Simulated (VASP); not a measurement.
# PrSi (Fm-3m) in VASP: further runs

The runs below take PrSi through single point, relaxation of cell and atoms, with PBE.

All numbers are computed with VASP 6.6.1; they aren't measurements. Logs are shortened: lines on timing, memory, paths and dates and some standing lists are left out, and cuts for length are marked.

## Step 1: The cell of the first run

The structure is cubic, space group Fm-3m (No. 225). Conventional cell: a = 6.075 Å, b = 6.075 Å, c = 6.075 Å, α = 90.00°, β = 90.00°, γ = 90.00°. Pr (site symmetry m-3m) has 6 Si at 3.04 Å within 4.0 Å. Si (site symmetry m-3m) has 6 Pr at 3.04 Å within 4.0 Å.

The cell was generated, and may not be a known phase.

## Step 2: Single point, PBE

The input, INCAR:

```
  ALGO = Normal
  EDIFF = 1E-6
  ENCUT = 500
  GGA = PE
  GGA_COMPAT = F
  ISIF = 2
  ISMEAR = 0
  LASPH = T
  LCHARG = T
  LELF = T
  LMAXMIX = 6
  LREAL = F
  LVHAR = T
  LWAVE = F
  NBANDS = 14
  NELM = 200
  PREC = Accurate
  SIGMA = 0.1
```

The input, KPOINTS:

```
k-points
0
Gamma
  16 16 16
```

The input, POSCAR:

```
PrSi
1.0
    0.0000000000      3.0373304048      3.0373304048
    3.0373304048      0.0000000000      3.0373304048
    3.0373304048      3.0373304048      0.0000000000
Pr Si
1 1
Direct
    0.5000000000      0.5000000000      0.5000000000
    0.0000000000      0.0000000000      0.0000000000
```

Potentials or basis: VASP PAW PBE potentials, release 64 (Pr_3, Si), 4f in core.

On the command line:

```bash
$ cat potpaw_PBE.64/Pr_3/POTCAR potpaw_PBE.64/Si/POTCAR > POTCAR
$ mpirun -np 1 vasp_std > vasp.out
```

OUTCAR:

```text
EDIFF = 1E-6
   ENCUT = 500
   GGA = PE
   ISIF = 2
   ISMEAR = 0
   LASPH = T
   LREAL = F
   NELM = 200
   PREC = Accurate

 ion  position               nearest neighbor table
   1  0.500  0.500  0.500-   2 3.04   2 3.04   2 3.04   2 3.04   2 3.04   2 3.04
   2  0.000  0.000  0.000-   1 3.04   1 3.04   1 3.04   1 3.04   1 3.04   1 3.04

  LATTYP: Found a face centered cubic cell.
 ALAT       =     6.0746608096

  Lattice vectors:

 A1 = (   0.0000000000,   3.0373304048,   3.0373304048)
 A2 = (   3.0373304048,   0.0000000000,   3.0373304048)
 A3 = (   3.0373304048,   3.0373304048,   0.0000000000)

Analysis of symmetry for initial positions (statically):
=====================================================================
 Subroutine PRICEL returns:
 Original cell was already a primitive cell.

 Routine SETGRP: Setting up the symmetry group for a
 face centered cubic supercell.

 Subroutine GETGRP returns: Found 48 space group operations
 (whereof 48 operations were pure point group operations)
 out of a pool of 48 trial point group operations.

The static configuration has the point symmetry O_h .

Analysis of symmetry for dynamics (positions and initial velocities):
=====================================================================
 Subroutine PRICEL returns:
 Original cell was already a primitive cell.

 Routine SETGRP: Setting up the symmetry group for a
 face centered cubic supercell.

 Subroutine GETGRP returns: Found 48 space group operations
 (whereof 48 operations were pure point group operations)
 out of a pool of 48 trial point group operations.

The dynamic configuration has the point symmetry O_h .

 Subroutine INISYM returns: Found 48 space group operations
 (whereof 48 operations are pure point group operations),
 and found     1 'primitive' translations

----------------------------------------------------------------------------------------

                                     Primitive cell

  volume of cell :      56.0410

  direct lattice vectors                    reciprocal lattice vectors
     0.000000000  3.037330405  3.037330405    -0.164618245  0.164618245  0.164618245
     3.037330405  0.000000000  3.037330405     0.164618245 -0.164618245  0.164618245
     3.037330405  3.037330405  0.000000000     0.164618245  0.164618245 -0.164618245

  length of vectors
     4.295433852  4.295433852  4.295433852     0.285127164  0.285127164  0.285127164

  position of ions in fractional coordinates (direct lattice)
[... 77 lines left out ...]
   ENCUT  =  500.0 eV  36.75 Ry    6.06 a.u.   7.83  7.83  7.83*2*pi/ulx,y,z
   NELM   =    200;   NELMIN=  2; NELMDL= -5     # of ELM steps
   EDIFF  = 0.1E-05   stopping-criterion for ELM
   LREAL  =      F    real-space projection
[... 7 lines left out ...]
   TEBEG  =    0.0;   TEEND  =   0.0 temperature during run
   PSTRESS=    0.0 pullay stress
   NELECT =      15.0000    total number of electrons
   NUPDOWN=      -1.0000    fix difference up-down
   EMIN   =  10.00;   EMAX   =-10.00  energy-range for DOS
   EFERMI =   0.00;   METHOD = LEGACY
   ISMEAR =     0;   SIGMA  =   0.10  broadening in eV -4-tet -1-fermi 0-gaus
   EFERMI_NEDOS =   21; number of points for ismear=-14 and -15
   IALGO  =     38    algorithm
   IMIX   =      4    mixing-type and parameters
     AMIX     =   0.40;   BMIX     =  1.00
     AMIX_MAG =   1.60;   BMIX_MAG =  1.00
  volume/ion in A,a.u.               =      28.02       189.09
  Fermi-wavevector in a.u.,A,eV,Ry     =   1.055042  1.993741 15.144839  1.113114
  Thomas-Fermi vector in A             =   2.190226
   LORBIT       =      0    0 simple, 1 ext, 2 COOP (PROOUT), +10 PAW based schemes
   GGA     = PE    functional components
   LHFCALC =     F    Hartree Fock is set to
   AEXX    =    0.0000 exact exchange contribution
   IVDW    =     0    specifies the selected vdW correction
   LEPSILON=     F    determine dielectric tensor
   LRPA    =     F    only Hartree local field effects (RPA)
 non-spin polarized calculation
 Gauss-broadening in eV      SIGMA  =   0.10
  energy-cutoff  :      500.00
  volume of cell :       56.04
 maximum number of plane-waves:      1436
   NGX = 15   NGY = 15   NGZ = 15

 number of electron      15.0000000 magnetization

 Free energy of the ion-electron system (eV)
  ---------------------------------------------------
  ext. energy  EPLUGINS =         0.00000000
  ---------------------------------------------------
  free energy    TOTEN  =       -10.98519247 eV

  energy without entropy =      -10.97618205  energy(sigma->0) =      -10.98068726

 E-fermi :   3.3755     XC(G=0):  -9.6111

 val. band max:        3.3670915042   @ k =   0.2500   0.0625   0.0000
 cond. band min:       3.3928483406   @ k =   0.3750   0.1875   0.0625
 fundamental gap:      0.0257568364
 Fermi energy:         3.3755350930

 k-point     1 :       0.0000    0.0000    0.0000
  band No.  band energies     occupation
      1     -31.9333      2.00000
      2     -13.8035      2.00000
      3     -13.8035      2.00000
      4     -13.8035      2.00000
      5      -3.9818      2.00000
      6       5.0668      0.00000
      7       5.0668      0.00000
      8       5.0668      0.00000
      9       5.4453      0.00000
     10       5.4453      0.00000
     11       5.4453      0.00000
     12       5.7822      0.00000
     13       5.7822      0.00000
     14       9.1067      0.00000
[... 377 lines left out ...]
      1     -31.9310      2.00000
      2     -13.8404      2.00000
      3     -13.8131      2.00000
      4     -13.8046      2.00000
      5      -3.8362      2.00000
      6       4.2336      0.00000
      7       4.3929      0.00000
      8       4.4767      0.00000
      9       5.1674      0.00000
     10       5.5590      0.00000
     11       5.9783      0.00000
     12       6.4010      0.00000
     13       7.1235      0.00000
     14       9.6832      0.00000

 [... further k-points ...]
[... 5 lines left out ...]
  --------------------------------------------------------------------------------------
  -------------------------------------------------------------------------------------
  Total        0.0359035      0.0359035      0.0359035      0.0000000     -0.0000000      0.0000000
  in kB        1.0264568      1.0264568      1.0264568      0.0000000     -0.0000000      0.0000000
  external PRESSURE =       1.0264568 kB  Pullay stress =       0.0000000 kB

 VOLUME and BASIS-vectors are now :
 -----------------------------------------------------------------------------
  energy-cutoff  :      500.00
  volume of cell :       56.04
      direct lattice vectors                 reciprocal lattice vectors
     0.000000000  3.037330405  3.037330405    -0.164618245  0.164618245  0.164618245
     3.037330405  0.000000000  3.037330405     0.164618245 -0.164618245  0.164618245
     3.037330405  3.037330405  0.000000000     0.164618245  0.164618245 -0.164618245

 POSITION                                       TOTAL-FORCE (eV/Angst)
 -----------------------------------------------------------------------------------
      3.03733      3.03733      3.03733         0.000000     -0.000000      0.000000
      0.00000      0.00000      0.00000        -0.000000      0.000000     -0.000000
 -----------------------------------------------------------------------------------
    total drift:                               -0.000000     -0.000000      0.000000

  FREE ENERGIE OF THE ION-ELECTRON SYSTEM (eV)
  ---------------------------------------------------
  free  energy   TOTEN  =       -10.9851924672 eV

  energy  without entropy=      -10.9761820475  energy(sigma->0) =      -10.98068726
```

OSZICAR:

```text
N       E                     dE             d eps       ncg     rms          rms(c)
DAV:   1     0.763745169046E+02    0.76375E+02   -0.62579E+03  4076   0.851E+02
DAV:   2    -0.703415745662E+01   -0.83409E+02   -0.79673E+02  5122   0.209E+02
DAV:   3    -0.109735961318E+02   -0.39394E+01   -0.39036E+01  6896   0.378E+01
DAV:   4    -0.110874261462E+02   -0.11383E+00   -0.11379E+00  4790   0.527E+00
DAV:   5    -0.110908617052E+02   -0.34356E-02   -0.34355E-02  6040   0.743E-01    0.505E+00
DAV:   6    -0.110076154584E+02    0.83246E-01   -0.10566E-01  4894   0.233E+00    0.293E+00
DAV:   7    -0.109861658937E+02    0.21450E-01   -0.85098E-02  5948   0.217E+00    0.452E-01
DAV:   8    -0.109850778298E+02    0.10881E-02   -0.52501E-03  4870   0.411E-01    0.112E-01
DAV:   9    -0.109851732123E+02   -0.95383E-04   -0.37864E-04  5910   0.120E-01    0.606E-02
DAV:  10    -0.109851927061E+02   -0.19494E-04   -0.63745E-05  4420   0.749E-02    0.148E-02
DAV:  11    -0.109851924672E+02    0.23882E-06   -0.24493E-06  5164   0.107E-02
   1 F= -.10985192E+02 E0= -.10980687E+02  d E =-.901042E-02
```

stdout:

```text
POSCAR found type information on POSCAR PrSi
 POSCAR found :  2 types and       2 ions
 scaLAPACK will be used
 LDA part: xc-table for (Slater+PW92), standard interpolation
 POSCAR, INCAR and KPOINTS ok, starting setup
 FFT: planning ... GRIDC
 FFT: planning ... GRID_SOFT
 FFT: planning ... GRID
 WAVECAR not read
 entering main loop
```

Run time: 74 s. Hardware: 1 thread of Intel Xeon 8259CL, shared host; peak memory 0.26 GiB.

What came out:

```yaml
Free_energy: -10.9852 eV
Pressure: 0.1 GPa
Band_gap_on_the_k_mesh: zero (an odd number of electrons rules out a gap without spin polarisation)
```

Caveat: spin-orbit coupling is left out, which moves the levels of the heavy elements; the 4f electrons are frozen in the core, so they carry no moment and show no levels; an odd number of electrons without spin polarisation forces a metal; a magnetic or distorted state may lie lower. Spin polarisation is off, so any magnetic state and its effect on volume and gap are missing.

## Step 3: Relaxation of cell and atoms, PBE

This run uses another cell than the first one, of 27.96 Å³/atom.

The input, INCAR:

```
SYSTEM = PrSi
PREC = Accurate
ENCUT = 500
EDIFF = 1E-7
ISMEAR = 0
SIGMA = 0.1
LREAL = .FALSE.
LASPH = .TRUE.
NELM = 200
ALGO = Normal
ISIF = 3
LWAVE = .FALSE.
LCHARG = .FALSE.
GGA = PE
IBRION = 2
NSW = 100
EDIFFG = -0.01
GGA_COMPAT = .FALSE.
NELMIN = 4
LMAXMIX = 6
```

The input, KPOINTS:

```
regular mesh
0
G
  16 16 16
  0 0 0
```

The input, POSCAR:

```
PrSi
1.0
    0.0000000000      3.0352258978      3.0352258978
    3.0352258978      0.0000000000      3.0352258978
    3.0352258978      3.0352258978      0.0000000000
Pr Si
1 1
Direct
    0.5000000000      0.5000000000      0.5000000000
    0.0000000000      0.0000000000      0.0000000000
```

Potentials or basis: VASP PAW PBE potentials, release 64 (Pr_3, Si), 4f in core.

On the command line:

```bash
$ cat potpaw_PBE.64/Pr_3/POTCAR potpaw_PBE.64/Si/POTCAR > POTCAR
$ mpirun -np 1 vasp_std > vasp.out
```

Wall time 2.7 min (1 thread of Intel Xeon 8259CL, shared host); peak memory 0.25 GiB.

The run converged. Its results:

```yaml
Free_energy: -10.9852 eV
Relaxed_volume: 28.07 Å³/atom
Relaxed_cell: a = 4.298 Å, b = 4.298 Å, c = 4.298 Å, α = 60.00°, β = 60.00°, γ = 60.00°
Space_group_after_relaxing_to_0.1_Å: Fm-3m (No. 225)
Energy_gained_by_relaxing: 0.1 meV/atom
Ionic_steps: 3
Pressure_after_relaxing: 0.0 GPa
Band_gap_on_the_k_mesh: zero (an odd number of electrons rules out a gap without spin polarisation)
```

Step by step:
```tsv
step	energy change (eV)	largest force (eV/Å)	pressure (GPa)	volume (Å³)
1	0.0000	0.0000	0.22	55.92
2	-0.0001	0.0000	-0.11	56.24
3	-0.0001	0.0000	0.00	56.13
```

Final structure:
```cif
data_structure
_symmetry_space_group_name_H-M 'P 1'
_symmetry_Int_Tables_number 1
_cell_length_a 4.2978
_cell_length_b 4.2978
_cell_length_c 4.2978
_cell_angle_alpha 60.000
_cell_angle_beta 60.000
_cell_angle_gamma 60.000
_cell_volume 56.13
loop_
_atom_site_label
_atom_site_type_symbol
_atom_site_fract_x
_atom_site_fract_y
_atom_site_fract_z
_atom_site_occupancy
Pr1 Pr 0.50000 0.50000 0.50000 1
Si1 Si 0.00000 0.00000 0.00000 1
```

Levels at points of the mesh, in eV from the Fermi level:
```tsv
k point	band 4	band 5	band 6	band 7	band 8	band 9	band 10	band 11
(0.00, 0.00, 0.00)	-17.19	-7.35	1.69	1.69	1.69	2.07	2.07	2.07
(0.50, 0.00, 0.00)	-17.22	-5.40	-2.68	-0.82	-0.82	4.34	4.34	4.55
(0.50, 0.50, 0.00)	-17.31	-6.44	-0.58	-0.09	1.16	1.16	3.51	5.17
```

Caveat: spin-orbit coupling is left out, which moves the levels of the heavy elements; the 4f electrons are frozen in the core, so they carry no moment and show no levels; an odd number of electrons without spin polarisation forces a metal; a magnetic or distorted state may lie lower.

The gap in the log of VASP goes by the Fermi energy; the results here count the filled bands.